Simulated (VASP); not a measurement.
A convergence study with VASP on InP (zinc blende): one setting is varied, all else stays as given below, so the limit is that of these other settings. ε∞ is the independent-particle value. The Γ-centred k-mesh is too coarse for it: it gives too much weight to the small direct gap at Γ, so all values of ε∞ here are well too high, and only their change with the number of bands is meaningful.

```
CELL_PARAMETERS angstrom
      0.00000     2.93500     2.93500
      2.93500     0.00000     2.93500
      2.93500     2.93500     0.00000
ATOMIC_POSITIONS crystal
  In 0.00000 0.00000 0.00000
  P  0.25000 0.25000 0.25000
```

All values below come from PBE GGA, VASP's PBE PAW potentials (set 64) (plane waves; VASP 6.6.1). The tightest run used: 550 eV cut-off, 7×7×7 Γ-centred mesh, Gaussian smearing of 0.050 eV, potentials In_d P.

```csv
setting,mean ε∞,bands
NBANDS = 10,14.86,10
NBANDS = 11,16.39,11
NBANDS = 13,17.40,13
```

Question: These are the cheaper rows. Estimate the results at NBANDS = 137, and how far the last row shown lies from them.

Answer: 
```tsv
quantity	tightest run	last row shown is off by
mean ε∞	17.75	-0.35
```

The compound is InP in the zinc blende structure. The cell was not relaxed at this level.
